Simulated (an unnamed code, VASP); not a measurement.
# Re2W (Re-W-Re stack, (111) layers): VASP beside the unnamed code

One calculation is typed for both programs; each brings its own data sets. How far apart do they land? Of the first pair: The structure shown is the start of the unnamed-code relaxation below; VASP solves that cell, so the two are compared at the walk's first step.

Calculated with the unnamed code; plane waves, with VASP 6.6.1 beside it; PBE.

### Step 1. The starting structure

The cell holds 3 atoms: 2 Re and 1 W. Its edges and angles: a = 2.815 Å, b = 2.815 Å, c = 32.995 Å, α = 90.0°, β = 90.0°, γ = 120.0°. It derives from Re2W. Vacuum lies along c. The height across the vacuum is the one that the program set for its solve, not the one typed.

### Step 2. The unnamed code: relaxation, PBE

The unnamed code runs on its default PAW (the set named soft_2) files.

The two programs are compared at the cell with which this relaxation starts, whose forces are those of its first step.

Input file input.yaml:

```yaml
crystal:
  lattice:
    - [2.81524, 0.0, 0.0]
    - [-1.40762, 2.43807, 0.0]
    - [0.0, 0.0, 15.59727]
  atoms:
    - { symbol: Re, position: [0.0, 0.0, 0.35262587] }
    - { symbol: W, position: [0.33333333, 0.66666667, 0.5] }
    - { symbol: Re, position: [0.66666667, 0.33333333, 0.64737413] }
  periodic: [true, true, false]
kpoints:
  mp_grid: { grid: [9, 9, 1] }
hamiltonian:
  xc: pbe
scf:
  occupations: { method: gaussian, width: 0.1 }
output:
  forces: true
  stress: true
  eigenvalues: true
relax:
  adjacent_minimum: "off"
  f_tol: 0.05
  max_steps: 80
  cell: { stress_2d_tol: 0.02 }
```

Started as:

```
dft run input.yaml --threads 4 --pin off --max-ram 16384MiB --backend cpu --events-out ev --progress --plain --runs-dir out
```

Numbers of over 12 decimals in the logs are rounded to 6 here.

Log:

```text
Warning: crystal.periodic: the lattice vector that does not repeat stood 0.000° off the slab's normal, 15.597 Å along it as the deck builds it. The run solves the slab on a vector along the normal, 32.995 Å long, with every atom where it was (on the deck's vector they left 11.00 Å outside them, and the widest stretch free of ions among them is 2.30 Å). A fractional position that the run reports is one of the run's ce [...]
The last accepted step is kept in <dir> (removed where the run ends without a failure and the disk answers)
crystal.periodic: the lattice vector that does not repeat stood 0.000° off the slab's normal, 15.597 Å along it as the deck builds it. The run solves the slab on a vector along the normal, 32.995 Å long, with every atom where it was (on the deck's vector they left 11.00 Å outside them, and the widest stretch free of ions among them is 2.30 Å). A fractional position that the run reports is one of the run's cell, which [...]
Engine: dft, aarch64-unknown-linux-gnu
Pseudopotentials: kind: paw
Pseudopotential: Re, paw, valence charge 15, recommended cutoff 420 eV (normal), Re.paw
Pseudopotential: W, paw, valence charge 14, recommended cutoff 420 eV (normal), W.paw
Functional definition: PBE
  parameter kappa = 0.804
  parameter beta = 0.066725
  exchange = pbe_x(kappa = kappa, mu = beta*pi^2/3)
  correlation = pbe_c(beta = beta)
Crystal: 3 atoms, lattice volume = 226.466 Å³
Basis set: ecut = 420 eV, 4467 PW (Γ), exchange–correlation on 40×40×450 points (8 copies of the dense FFT grid, shifted against one another)
Bands: 27, of which v1, the nominal top of the filled ones, is band 22 counted from 1 (21 counted from 0)
Symmetry: 12 space group operations
Space group: P-3m1 (ITA 164), of the structure as read, at distance tolerance 6.1e-5 Å
k-points: 12 of 81
Non-local potential: Re, projectors of the file, l = 0: 3, l = 1: 2, l = 2: 2, l = 3: 1
Non-local potential: W, projectors of the file, l = 0: 3, l = 1: 2, l = 2: 2, l = 3: 1
PAW form: soft (Blöchl's): semilocal exchange-correlation on the pseudo side does not see the compensation charge
PAW one-centre angular grid: Re, 590 points (default); XC on 64 Gauss nodes
PAW one-centre angular grid: W, 590 points (default); XC on 64 Gauss nodes
Initial density: superposition of atomic densities (neutral atoms: chi_scale 0, normalization atom), corrected by the library's trained network
Initial wavefunctions: pseudopotential atomic-orbital guess
Functional: x = pbe(κ = 0.804, μ = 0.219515), c = pbe(β = 0.066725)
SCF iter   1: F=—  HF=-32118.003956 eV  |F-HF|=—  |Δ(HF+E_count)|=         —  Δρ=5.02e-3  dr2=2.06e-1  ethr=1.77e-3  ⟨swp⟩=11.9  Hψ=2297  notcnv=0
preconditioner: auto → LDOS  [insulator: Δε(μ)=0.154 eV  Ē_g=4.456 eV  σ=0.100 eV  W_gap=0.69  n_scr=20 (ndim 8)  ℏωp=11.0 eV  f_vac=0.730  D(μ)=1.93/eV (n_scr^D=12)  ε∞_Penn≈7.1  β→1.0]
[...]
SCF iter   8: F=-32118.221531 eV  HF=-32118.221531 eV  |F-HF|=1.93e-8  |Δ(HF+E_count)|=   1.05e-8  Δρ=2.24e-6  dr2=4.47e-8  ethr=6.82e-10  ⟨swp⟩=6.2  Hψ=1205  notcnv=0
SCF 4 converged in 8 iterations: F = -32118.221531 eV  dr2 = 4.47e-8
relax step   4: F+E_penalty+E_count = -32118.22153065 eV  Δ(F+E_penalty+E_count) = -5.855e-3 eV  max|allowed force component| = 4.096e-2 eV/Å  Δτ_max = 0.0156 Å  P = +0.135 N/m  Ω = 217.262 Å³  energy of the carried Pulay correction = +1.433e-3 eV  fix = [c, alpha, beta]  reactions: c +0.000 N/m  (8 SCF iters, dr2 threshold 3.00e-7 eV, accepted)
[...]
relax step   5: F+E_penalty+E_count = -32118.22171368 eV  Δ(F+E_penalty+E_count) = -1.830e-4 eV  max|allowed force component| = 6.660e-4 eV/Å  Δτ_max = 0.0042 Å  P = +0.088 N/m  Ω = 217.451 Å³  energy of the carried Pulay correction = +1.403e-3 eV  fix = [c, alpha, beta]  reactions: c +0.000 N/m  (6 SCF iters, dr2 threshold 2.15e-8 eV, accepted)
[...]
relax step   6: F+E_penalty+E_count = -32118.22170909 eV  Δ(F+E_penalty+E_count) = +4.588e-6 eV  max|allowed force component| = 7.619e-5 eV/Å  Δτ_max = 0.0002 Å  P = +0.007 N/m  Ω = 217.516 Å³  energy of the carried Pulay correction = +1.393e-3 eV  fix = [c, alpha, beta]  reactions: c +0.000 N/m  (5 SCF iters, dr2 threshold 9.07e-9 eV, accepted)
[...]
relax step   7: F+E_penalty+E_count = -32118.22027245 eV  Δ(F+E_penalty+E_count) = +1.437e-3 eV  max|allowed force component| = 1.378e-4 eV/Å  Δτ_max = 0.0000 Å  P = +0.008 N/m  Ω = 217.516 Å³  fix = [c, alpha, beta]  reactions: c +0.000 N/m  stress off target by 7.69e-3 N/m on what of the cell is left free  SCF on the basis re-selected at this cell (its energy is not comparable with the rows above)  (8 SCF iters)
basis re-selected at this cell: Δ(F+E_penalty+E_count) = +1.437e-3 eV, ΔP = +0.001 N/m vs the last step (what re-selecting the basis moved, of the pressure what is left beyond the Pulay correction that the steps carried, after the strain that the cell walked since its last selection, with what the two solves' SCF thresholds leave and, on support functions, any second-order correction that the steps lacked; it is no m [...]
SCF converged after 8 iterations
Free energy (F): -32118.220272 eV
Harris-Foulkes:  -32118.220272 eV  (|F-HF|=9.09e-11)
Internal energy: -32118.213832 eV  (E = F + TS)
E sigma→0 (E₀):  -32118.217052 eV
Entropy (-TS):   -0.006440 eV (-2.147 meV/atom)
Fermi energy:    -4.917779 eV
--- Per-component energies (eV) ---
  E_band       = -1464.084109
  E_kinetic    = 1527.714822
  E_local      = -163682.842720  (includes V_loc(G=0)·N_el)
  E_nonlocal   = 101.474867
  E_hartree    = 80922.463072
  E_xc         = -1071.474070
  E_vxc        = -842.437049  (∫ρ·V_xc dr)
  E_paw        = -25881.376934  (= ΣΔE_a)
  E_vpaw       = -412.919920  (= ΣTr[D̂ρ^β])
  E_aug_tail   = -0.000229  (compensation charges beyond the density's cutoff)
  E_ewald      = 75965.827360
  E_smearing   = -0.006440  (= −TS)
  E_closure    = -0.000000  (closes the sum)
  Σ components = -32118.220272   (vs F -32118.220272, Δ=0.00e0)
--- Forces (eV/Å), atoms counted from 1 ---
  atom   1  Re     0.00000000     0.00000000    -0.00013776
  atom   2  W      0.00000000    -0.00000000     0.00000000
  atom   3  Re     0.00000000    -0.00000000     0.00013776
  max |Σ_I F_I| component: 2.31e-18 eV/Å
--- 2D stress c σ (N/m, compression-positive) ---
        0.007686       0.000000       0.000000
        0.000000       0.007686      -0.000000
        0.000000      -0.000000       0.000000
  P = ½ c Tr σ = 0.0077 N/m
--- Band table (eV; the first three rows and the last of 12) ---
  k-point 0: bands = [... 18 lower, -6.1933, -5.8308, -5.8308, -5.7569, -5.7569, -5.4945, -4.2674, -2.9919, ... 1 higher]
  k-point 1: bands = [... 18 lower, -6.0002, -5.9434, -5.8024, -5.7811, -5.4350, -5.3806, -4.7789, -3.4720, ... 1 higher]
  k-point 2: bands = [... 18 lower, -6.6322, -6.5272, -5.6816, -5.1666, -4.7372, -4.5227, -4.1307, -3.6898, ... 1 higher]
  k-point 11: bands = [... 18 lower, -6.4499, -6.4232, -6.4111, -6.4111, -3.6754, -3.6754, -2.1915, -2.1915, ... 1 higher]
--- Relaxed structure (6 steps of the walk, 5 accepted, 1 SCFs on fresh bases) ---
  F+E_penalty+E_count = -32118.22027245 eV   max|allowed force component| = 1.378e-4 eV/Å   (the final SCF, on the basis selected at the relaxed cell)
  cell:  # Å, volume = 217.5157 Å³
    - [2.759046, 0.0, 0]
    - [-1.379523, 2.389404, 0]
    - [0, 0, 32.994536]
  atoms:
    - { symbol: Re, position: [3.626369955660579e-18, 0, 0.169108] }
    - { symbol: W, position: [0.333333, 0.666667, 0.236361] }
    - { symbol: Re, position: [0.666667, 0.333333, 0.303615] }
```

Run time: 9.2 s. Hardware: 4 threads of Arm Neoverse V2, shared host; peak memory 0.56 GiB.

### Step 3. VASP: single point, PBE, start cell, pair 1

The same cell, functional, mesh and smearing now go to VASP, with its own data sets.

Lines of VASP's logs that name or quote its potential files are left out.

Input file INCAR:

```
SYSTEM = Re2W
PREC = Accurate
ENCUT = 520
EDIFF = 1E-06
NELM = 120
ISMEAR = 0
SIGMA = 0.1
LREAL = .FALSE.
ALGO = Normal
GGA = PE
NBANDS = 16
LASPH = .TRUE.
LORBIT = 11
LWAVE = .FALSE.
LCHARG = .FALSE.
ISIF = 2
LDIPOL = .TRUE.
IDIPOL = 3
DIPOL = 0.5 0.5 0.236
LVHAR = .TRUE.
GGA_COMPAT = .FALSE.
NELMDL = -8
KPAR = 2
```

Input file POSCAR:

```
Re2W
1.0
    2.8152400000      0.0000000000      0.0000000000
   -1.4076200000      2.4380700000      0.0000000000
    0.0000000000      0.0000000000     32.9945360000
Re W
2 1
Direct
    0.0000000000      0.0000000000      0.1666942975
    0.6666666667      0.3333333333      0.3060285194
    0.3333333333      0.6666666667      0.2363614084
```

Input file KPOINTS:

```
Automatic mesh
0
Gamma
9 9 1
0 0 0
```

PAW data sets: Re and W (PBE family, release 64).

Started as:

```
mpirun -np 2 vasp_std
```

Log:

```text
[banner, memory and clock lines left out]
running    2 mpi-ranks, on    1 nodes
 distrk:  each k-point on    1 cores,    2 groups
 distr:  one band on    1 cores,    1 groups

 POSCAR found type information on POSCAR ReW
 POSCAR found :  2 types and       3 ions
 LDA part: xc-table for (Slater+PW92), standard interpolation
 POSCAR, INCAR and KPOINTS ok, starting setup
 FFT: planning ... GRIDC
 FFT: planning ... GRID_SOFT
 FFT: planning ... GRID
 WAVECAR not read
 entering main loop
       N       E                     dE             d eps       ncg     rms          rms(c)
DAV:   1     0.849445823885E+02    0.84945E+02   -0.69019E+03   624   0.980E+02
DAV:   2    -0.260015529468E+02   -0.11095E+03   -0.10094E+03   728   0.296E+02
DAV:   3    -0.357378713251E+02   -0.97363E+01   -0.91988E+01   584   0.743E+01
DAV:   4    -0.372837290338E+02   -0.15459E+01   -0.14223E+01   712   0.376E+01
DAV:   5    -0.374572598971E+02   -0.17353E+00   -0.16998E+00   568   0.652E+00
DAV:   6    -0.375256868599E+02   -0.68427E-01   -0.66845E-01   720   0.436E+00
DAV:   7    -0.375301261592E+02   -0.44393E-02   -0.44271E-02   560   0.646E-01
DAV:   8    -0.375315744961E+02   -0.14483E-02   -0.14470E-02   672   0.462E-01    0.362E+01
DAV:   9    -0.365948734714E+02    0.93670E+00   -0.12796E+01   760   0.653E+01    0.138E+01
DAV:  10    -0.429203931741E+02   -0.63255E+01   -0.81813E+01   768   0.810E+01    0.171E+01
DAV:  11    -0.347921244416E+02    0.81283E+01   -0.33201E+01   768   0.739E+01    0.248E+00
DAV:  12    -0.349949947370E+02   -0.20287E+00   -0.21037E+00   664   0.108E+01    0.314E+00
DAV:  13    -0.349569784413E+02    0.38016E-01   -0.10717E-01   680   0.379E+00    0.185E+00
DAV:  14    -0.349093225217E+02    0.47656E-01   -0.30320E-01   720   0.739E+00    0.637E-01
[...]
DAV:  21    -0.348996531164E+02   -0.79849E-04   -0.40012E-05   632   0.984E-02    0.445E-02
DAV:  22    -0.348997049967E+02   -0.51880E-04   -0.15642E-05   600   0.953E-02    0.283E-02
DAV:  23    -0.348997248204E+02   -0.19824E-04   -0.10947E-05   592   0.478E-02    0.124E-02
DAV:  24    -0.348997406730E+02   -0.15853E-04   -0.16153E-05   640   0.393E-02    0.681E-03
DAV:  25    -0.348997458024E+02   -0.51294E-05   -0.81792E-07   328   0.160E-02    0.868E-03
DAV:  26    -0.348997489060E+02   -0.31036E-05   -0.23413E-07   296   0.177E-02    0.555E-03
DAV:  27    -0.348997499121E+02   -0.10061E-05   -0.40143E-07   344   0.739E-03    0.249E-03
DAV:  28    -0.348997501658E+02   -0.25364E-06   -0.11530E-07   280   0.152E-02
   1 F= -.34899750E+02 E0= -.34893969E+02  d E =-.115623E-01
```

Hardware: 2 MPI ranks of Intel Xeon Platinum 8375C at 2.90GHz (Ice Lake), shared host.

Parts of OUTCAR (step 3):

```text
ion  position               nearest neighbor table
   1  0.000  0.000  0.167-   3 2.82   3 2.82   3 2.82
   2  0.667  0.333  0.306-   3 2.82   3 2.82   3 2.82
   3  0.333  0.667  0.236-   1 2.82   1 2.82   2 2.82   2 2.82   1 2.82   2 2.82

  LATTYP: Found a hexagonal cell.
 ALAT       =     2.8152400000
 C/A-ratio  =    11.7199727199

 Subroutine GETGRP returns: Found 12 space group operations
 (whereof  6 operations were pure point group operations)

The static configuration has the point symmetry C_3v.
 The point group associated with its full space group is D_3d.

 Found     12 irreducible k-points:

   k-points           NKPTS =     12   k-points in BZ     NKDIM =     12   number of bands    NBANDS=     16

   dimension x,y,z NGX =    24 NGY =   24 NGZ =  250
   dimension x,y,z NGXF=    48 NGYF=   48 NGZF=  500

   ENCUT  =  520.0 eV  38.22 Ry    6.18 a.u.   5.23  5.23 61.35*2*pi/ulx,y,z

   NELECT =      20.0000    total number of electrons

 k-points in reciprocal lattice and weights: Automatic mesh
   0.00000000  0.00000000  0.00000000       0.012
   0.11111111  0.00000000  0.00000000       0.074
   0.22222222  0.00000000  0.00000000       0.074
   0.33333333  0.00000000  0.00000000       0.074
   0.44444444  0.00000000  0.00000000       0.074
   0.11111111  0.11111111  0.00000000       0.074
   0.22222222  0.11111111  0.00000000       0.148
   0.33333333  0.11111111  0.00000000       0.148
   0.44444444  0.11111111  0.00000000       0.074
   0.22222222  0.22222222  0.00000000       0.074
   0.33333333  0.22222222  0.00000000       0.148
   0.33333333  0.33333333  0.00000000       0.025

 dipolmoment           0.000000      0.000000     -0.000001 electrons x Angstroem

 average (electrostatic) potential at core
       1 -49.5258       2 -49.5258       3 -47.7886

 E-fermi :  -2.3540

 k-point     1 :       0.0000    0.0000    0.0000
  band No.  band energies     occupation
    ...
      8      -3.1855      2.00000
      9      -3.1855      2.00000
     10      -3.0728      2.00000
     11      -3.0728      2.00000
     12      -2.8679      2.00000
     13      -1.8001      0.00000
     14      -0.6296      0.00000
     15      -0.6262      0.00000
     16      -0.5871      0.00000

 k-point     2 :       0.1111    0.0000    0.0000
  band No.  band energies     occupation
    ...
      8      -3.2817      2.00000
      9      -3.2199      2.00000
     10      -3.0916      2.00000
     11      -2.7903      2.00000
     12      -2.7467      2.00000
     13      -2.2658      0.21227
     14      -1.0491      0.00000
     15      -0.9040      0.00000
     16      -0.3881      0.00000

 k-point     3 :       0.2222    0.0000    0.0000
  band No.  band energies     occupation
    ...
      6      -4.1809      2.00000
      7      -3.9834      2.00000
      8      -3.8531      2.00000
      9      -3.1418      2.00000
     10      -2.4841      1.93415
     11      -2.2639      0.20283
     12      -1.9403      0.00000
     13      -1.6216      0.00000
     14      -1.2501      0.00000
     15      -1.0178      0.00000
    ...

  Total       -6.6435649     -6.6435684     -5.8153957      0.0000000      0.0000000      0.0000000
  in kB      -47.0011129    -47.0011377    -41.1420787      0.0000000      0.0000000      0.0000000
  external PRESSURE =     -45.0481098 kB  Pullay stress =       0.0000000 kB

  energy-cutoff  :      520.00
  volume of cell :      226.47
      direct lattice vectors                 reciprocal lattice vectors
     2.815240000  0.000000000  0.000000000     0.355209503  0.205080248  0.000000000
    -1.407620000  2.438070000  0.000000000     0.000000000  0.410160496  0.000000000
     0.000000000  0.000000000 32.994536000     0.000000000  0.000000000  0.030308049

 POSITION                                       TOTAL-FORCE (eV/Angst)
 -----------------------------------------------------------------------------------
      0.00000      0.00000      5.50000        -0.000000      0.000000      1.255007
      1.40762      0.81269     10.09727        -0.000000      0.000000     -1.255007
     -0.00000      1.62538      7.79863         0.000000      0.000000     -0.000000
 -----------------------------------------------------------------------------------
    total drift:                               -0.000000      0.000000     -0.000015

  FREE ENERGIE OF THE ION-ELECTRON SYSTEM (eV)
  ---------------------------------------------------
  free  energy   TOTEN  =       -34.8997501658 eV

  energy  without entropy=      -34.8881878752  energy(sigma->0) =      -34.89396902

 vacuum level on the upper side and lower side of the slab         2.598         2.598

 total charge
# of ion       s       p       d       tot
------------------------------------------
    1        0.604   0.469   4.654   5.728
    2        0.604   0.469   4.654   5.728
    3        0.663   0.685   4.135   5.483
--------------------------------------------------
tot          1.871   1.624  13.443  16.938

[... 3 further parts left out ...]
```

The data sets Re and W keep the semicore shell frozen, which is cheaper and a little less accurate.

### Step 4. Side by side

Known differences besides the potentials themselves: the unnamed code cuts the interaction across the vacuum, VASP repeats the sheet with a dipole correction (LDIPOL); the data sets hold 44 valence electrons in the unnamed code (on its default PAW (the set named soft_2) files) and 20 in VASP; the cutoff is 420 eV in the unnamed code and 520 eV in VASP. Total energies have different zeros and are not compared.

Forces (eV/Å; atoms numbered as in POSCAR):

```
atom       unnamed x, y, z          VASP x, y, z
 Re1   0.000, 0.000, 1.149   0.000, 0.000, 1.255
 Re2  0.000, 0.000, -1.149  0.000, 0.000, -1.255
  W3   0.000, 0.000, 0.000   0.000, 0.000, 0.000
```

The forces differ by 50 meV/Å r.m.s., which is 8.4 % of the r.m.s. force of 0.592 eV/Å (both taken over all components). Where the cell holds vacuum, a pressure given here is an average over it and none of the material.

### Step 5. The unnamed code: relaxation, PBE

This run makes the geometry at which the two programs are then compared.

The structure compared here is the end of the unnamed-code relaxation.

This is the run of step 2 again, met here at its other cell.

### Step 6. VASP: single point, PBE, relaxed cell, pair 2

The same cell, functional, mesh and smearing now go to VASP, with its own data sets.

INCAR is that of step 3.

Input file POSCAR:

```
Re2W
1.0
    2.7590459813      0.0000000000      0.0000000000
   -1.3795229906      2.3894039100      0.0000000000
    0.0000000000      0.0000000000     32.9945363865
Re W
2 1
Direct
    0.0000000000      0.0000000000      0.1691078963
    0.6666666667      0.3333333333      0.3036149150
    0.3333333333      0.6666666667      0.2363614057
```

KPOINTS is that of step 3.

Started as:

```
mpirun -np 2 vasp_std
```

Log:

```text
[... set-up lines as in an earlier step ...]
 entering main loop
       N       E                     dE             d eps       ncg     rms          rms(c)
DAV:   1     0.904787491430E+02    0.90479E+02   -0.70845E+03   632   0.995E+02
DAV:   2    -0.270097463601E+02   -0.11749E+03   -0.10856E+03   760   0.283E+02
DAV:   3    -0.363546953311E+02   -0.93449E+01   -0.87717E+01   600   0.724E+01
DAV:   4    -0.375947314449E+02   -0.12400E+01   -0.11928E+01   736   0.298E+01
[...]
DAV:  28    -0.351591025836E+02   -0.23315E-05   -0.32610E-07   264   0.115E-02    0.276E-03
DAV:  29    -0.351591048797E+02   -0.22961E-05   -0.51701E-07   320   0.112E-02    0.555E-03
DAV:  30    -0.351591048607E+02    0.19013E-07   -0.18995E-07   256   0.193E-02
   1 F= -.35159105E+02 E0= -.35155896E+02  d E =-.641774E-02
```

From OUTCAR (step 6):

```text
  Total       -0.4281761     -0.4281761     -0.5173769     -0.0000000      0.0000000     -0.0000000
  in kB       -3.1538605     -3.1538605     -3.8108956     -0.0000000      0.0000000     -0.0000000
  external PRESSURE =      -3.3728722 kB  Pullay stress =       0.0000000 kB

 POSITION                                       TOTAL-FORCE (eV/Angst)
 -----------------------------------------------------------------------------------
      0.00000      0.00000      5.57964         0.000000      0.000000      0.109452
      1.37952      0.79647     10.01763        -0.000000      0.000000     -0.109452
     -0.00000      1.59294      7.79864        -0.000000      0.000000      0.000000
 -----------------------------------------------------------------------------------
    total drift:                               -0.000000      0.000000     -0.000029

  FREE ENERGIE OF THE ION-ELECTRON SYSTEM (eV)
  ---------------------------------------------------
  free  energy   TOTEN  =       -35.1591048607 eV

  energy  without entropy=      -35.1526871252  energy(sigma->0) =      -35.15589599

[... 1 part as in an earlier step ...]

[... 2 further parts left out ...]
[key lines of the parts left out:]
E-fermi :  -2.2415
```

The run ends at a pressure of -0.34 GPa, with forces up to 0.11 eV/Å.

(Continued in part 2 of 2.)

[Lines on the potential files, build, host, timing and source positions are cut from VASP's logs without a mark.]

[Logs are printed without paths, hosts, clocks, repeated set-up lines and the standing remarks that a program may print on its own settings, such as how far it seeks lower states.]

[Hosts, paths, dates, database ids (printed as entryN), source tags and the programs' standing remarks are cut or masked in the printed files.]

[VASP runs that did not converge can be left out without a line of their own.]
